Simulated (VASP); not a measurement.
Method: modified Becke-Johnson potential (mBJ), VASP's PBE PAW potentials (set 64) (plane waves; VASP).

VASP ran on this input.

**INCAR**
```
ALGO  =  Normal
EDIFF  =  1E-6
ENCUT  =  520
ISIF  =  0
ISMEAR  =  0
LASPH  =  .TRUE.
LCHARG  =  .FALSE.
LMAXMIX  =  4
LMIXTAU  =  .TRUE.
LORBIT  =  11
LREAL  =  .FALSE.
LWAVE  =  .FALSE.
METAGGA  =  MBJ
NELM  =  200
PREC  =  Accurate
SIGMA  =  0.05
SYSTEM  =  BAs
```

### KPOINTS_OPT
```
k-points along high-symmetry lines
15
Line-mode
Reciprocal
  0.000000   0.000000   0.000000 ! GAMMA
  0.500000   0.500000   0.000000 ! S

  0.000000   0.000000   0.000000 ! GAMMA
  0.000000   0.000000   0.500000 ! Z

  0.000000   0.000000   0.000000 ! GAMMA
  0.500000   0.000000   0.000000 ! X

  0.000000   0.000000   0.000000 ! GAMMA
  0.000000   0.500000   0.000000 ! Y

  0.000000   0.000000   0.000000 ! GAMMA
  0.500000   0.000000   0.500000 ! U

  0.000000   0.000000   0.000000 ! GAMMA
  0.000000   0.500000   0.500000 ! T

  0.500000   0.500000   0.000000 ! S
  0.500000   0.500000   0.500000 ! R

  0.000000   0.000000   0.500000 ! Z
  0.500000   0.500000   0.500000 ! R
```

File KPOINTS:
```
Automatic
0
Gamma
  7 7 5
0 0 0
```

File POSCAR:
```
BAs
1
    3.4482539445     0.0000000000     0.0000000000
    0.0000000000     3.4482539445     0.0000000000
    0.0000000000     0.0000000000     4.7249218273
B As
2 2
Direct
  0.0000000000   0.0000000000   0.0000000000
  0.5000000000   0.5000000000   0.5000000000
  0.5000000000   0.0000000000   0.2500000000
  0.0000000000   0.5000000000   0.7500000000
```

POTCAR, in this order: B As (PBE.64 set). Program: vasp_std. Read from the step before: WAVECAR.

Output

**OSZICAR**
```
       N       E                     dE             d eps       ncg     rms          rms(c)
DAV:   1     0.231097043712E+03    0.23110E+03   -0.22214E+00   720   0.188E+01    0.163E+00
DAV:   2     0.230940882762E+03   -0.15616E+00   -0.20406E+00   720   0.141E+01    0.334E+00
DAV:   3     0.230895703893E+03   -0.45179E-01   -0.62148E-02   908   0.180E+00    0.382E+00
DAV:   4     0.231144850651E+03    0.24915E+00   -0.79996E-03   820   0.843E-01    0.354E+00
DAV:   5     0.231908123572E+03    0.76327E+00   -0.72749E-02   780   0.220E+00    0.282E+00
DAV:   6     0.232172996320E+03    0.26487E+00   -0.24324E-02   776   0.109E+00    0.254E+00
DAV:   7     0.232264698780E+03    0.91702E-01   -0.26106E-03   852   0.491E-01    0.231E+00
DAV:   8     0.232239352822E+03   -0.25346E-01   -0.70160E-03   860   0.587E-01    0.183E+00
DAV:   9     0.232251766175E+03    0.12413E-01   -0.13785E-03   888   0.274E-01    0.152E+00
DAV:  10     0.232283216882E+03    0.31451E-01   -0.35021E-03   920   0.380E-01    0.102E+00
DAV:  11     0.232301238064E+03    0.18021E-01   -0.81688E-03   828   0.679E-01    0.186E-01
DAV:  12     0.232296156182E+03   -0.50819E-02   -0.24442E-03   928   0.350E-01    0.252E-02
DAV:  13     0.232291080092E+03   -0.50761E-02   -0.26625E-04   780   0.149E-01    0.401E-02
DAV:  14     0.232292289225E+03    0.12091E-02   -0.32324E-05   880   0.507E-02    0.796E-03
DAV:  15     0.232285890396E+03   -0.63988E-02   -0.10644E-05   764   0.356E-02    0.283E-02
DAV:  16     0.232287286454E+03    0.13961E-02   -0.61929E-06   796   0.195E-02    0.770E-03
DAV:  17     0.232287617152E+03    0.33070E-03   -0.10717E-06   408   0.107E-02    0.312E-03
DAV:  18     0.232287646074E+03    0.28922E-04   -0.96363E-08   408   0.311E-03    0.200E-03
DAV:  19     0.232287863163E+03    0.21709E-03   -0.36904E-08   388   0.191E-03    0.626E-04
DAV:  20     0.232287831918E+03   -0.31245E-04   -0.92755E-09   376   0.781E-04    0.225E-04
DAV:  21     0.232287843284E+03    0.11366E-04   -0.24256E-09   372   0.488E-04    0.710E-05
DAV:  22     0.232287859780E+03    0.16497E-04   -0.64884E-10   372   0.224E-04    0.606E-05
DAV:  23     0.232287870364E+03    0.10584E-04   -0.18444E-10   372   0.117E-04    0.881E-05
DAV:  24     0.232287868891E+03   -0.14729E-05   -0.20257E-10   372   0.113E-04    0.210E-05
DAV:  25     0.232287869627E+03    0.73637E-06   -0.53513E-11   368   0.617E-05
   1 F= 0.23228787E+03 E0= 0.23228787E+03  d E =-.153084E-10
       N       E                     dE             ncg
       N       E                     dE             ncg
       N       E                     dE             ncg
       N       E                     dE             ncg
```

File OUTCAR:
```
------------------------ aborting loop because EDIFF is reached ----------------------------------------
  volume of cell :       56.18
      direct lattice vectors                 reciprocal lattice vectors
     3.448253944  0.000000000  0.000000000     0.290001843  0.000000000  0.000000000
     0.000000000  3.448253944  0.000000000     0.000000000  0.290001843  0.000000000
     0.000000000  0.000000000  4.724921827     0.000000000  0.000000000  0.211643713
  FREE ENERGIE OF THE ION-ELECTRON SYSTEM (eV)
  ---------------------------------------------------
  free  energy   TOTEN  =       232.2878696273 eV

  energy  without entropy=      232.2878696273  energy(sigma->0) =      232.28786963

     CMBJ =    1.0000

     CMBJA=   -0.0120

     CMBJB=    1.0230

     CMBJE=    0.5000

    CMBJ =    1.2115

 total charge

# of ion       s       p       d       tot
------------------------------------------
    1        0.662   1.119   0.000   1.781
    2        0.662   1.119   0.000   1.781
    3        1.197   1.682   0.095   2.974
    4        1.197   1.682   0.095   2.974
--------------------------------------------------
tot          3.718   5.602   0.191   9.511
```
(Selected blocks of OUTCAR.)

OUTCAR:
```
 val. band max:        5.7833667918   @ k =   0.0000   0.0000   0.0000

 cond. band min:       7.1032421723   @ k =   0.0000   0.0000   0.2000


 Fermi energy:         5.9823219730

 k-point     1 :       0.0000    0.0000    0.0000
  band No.  band energies     occupation
      1      -9.4102      2.00000
      2      -5.1403      2.00000
      3      -2.6532      2.00000
      4       1.5625      2.00000
      5       1.5625      2.00000
      6       5.4636      2.00000
      7       5.4636      2.00000
      8       5.7834      2.00000
      9       7.3328      0.00000
     10       7.4945      0.00000
     11       9.2048      0.00000
     12       9.3997      0.00000

 k-point     2 :       0.1429    0.0000    0.0000
  band No.  band energies     occupation
      1      -9.1971      2.00000
      2      -5.1379      2.00000
      3      -2.5532      2.00000
      4       0.7562      2.00000
      5       1.7479      2.00000
      6       4.0922      2.00000
      7       4.9176      2.00000
      8       5.3076      2.00000
      9       7.5989      0.00000
     10       8.9914      0.00000
     11       9.6177      0.00000
     12       9.6346      0.00000

 k-point     3 :       0.2857    0.0000    0.0000
  band No.  band energies     occupation
      1      -8.5708      2.00000
      2      -5.4324      2.00000
      3      -2.2463      2.00000
      4       0.0389      2.00000
      5       1.9191      2.00000
      6       2.2809      2.00000
      7       3.2705      2.00000
      8       4.8105      2.00000
      9       8.1506      0.00000
     10       9.8798      0.00000
     11      10.3331      0.00000
     12      11.0762      0.00000

 k-point     4 :       0.4286    0.0000    0.0000
  band No.  band energies     occupation
      1      -7.5840      2.00000
      2      -6.3951      2.00000
      3      -1.4458      2.00000
      4      -0.0085      2.00000
      5       0.4812      2.00000
      6       1.6788      2.00000
...
```

mBJ is a potential without an energy functional, so only the levels count.

The compound is BAs in the zinc blende structure. This cell is a film held at an in-plane strain of +2 % and +2 %. It holds two primitive cells, so its zone is folded: the levels listed at Γ include those of the primitive cell's X point along z, and the lowest empty level at Γ doesn't give a true direct gap.
